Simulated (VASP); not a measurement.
OSZICAR of a VASP run on Si₂W (space group I4/mmm):

File OSZICAR:
```
       N       E                     dE             d eps       ncg     rms          rms(c)
DAV:   1     0.903841598477E+02    0.90384E+02   -0.82100E+03  3068   0.101E+03
DAV:   2    -0.229077892271E+02   -0.11329E+03   -0.11192E+03  3697   0.282E+02
DAV:   3    -0.254399736820E+02   -0.25322E+01   -0.24863E+01  4005   0.405E+01
DAV:   4    -0.254554865525E+02   -0.15513E-01   -0.15510E-01  3592   0.360E+00
DAV:   5    -0.254556595779E+02   -0.17303E-03   -0.17302E-03  4040   0.354E-01    0.283E+01
DAV:   6    -0.247488040645E+02    0.70686E+00   -0.37709E+00  3641   0.150E+01    0.105E+01
DAV:   7    -0.246671622813E+02    0.81642E-01   -0.20648E-01  3375   0.283E+00    0.478E+00
DAV:   8    -0.246483055393E+02    0.18857E-01   -0.33483E-02  3900   0.162E+00    0.310E-01
DAV:   9    -0.246478965124E+02    0.40903E-03   -0.10776E-03  3662   0.259E-01    0.171E-01
DAV:  10    -0.246478262046E+02    0.70308E-04   -0.25502E-04  3823   0.155E-01    0.405E-02
DAV:  11    -0.246478223522E+02    0.38523E-05   -0.27529E-05  3795   0.409E-02    0.133E-02
DAV:  12    -0.246478226955E+02   -0.34328E-06   -0.89882E-07  2412   0.730E-03
   1 F= -.24647823E+02 E0= -.24647724E+02  d E =-.296276E-03
```

### Question
Which electronic solver shows in the log?

### Answer
It is blocked Davidson (ALGO = Normal, or the opening steps of other solvers). The INCAR had ALGO = Normal.

### Question
Can the final energy be trusted as converged?

### Answer
The calculation finished and met its thresholds. It stopped with EDIFF = 1E-6, NELM = 100 (PBE GGA, plane waves, VASP's PBE PAW potentials (set 64)).

The structure comes from a computed database's Si2W entry; how it stands against other phases isn't given here. The cell was scaled and not relaxed: it is compressed, with a computed pressure of about 17 GPa, so the energy is not that of the equilibrium crystal.
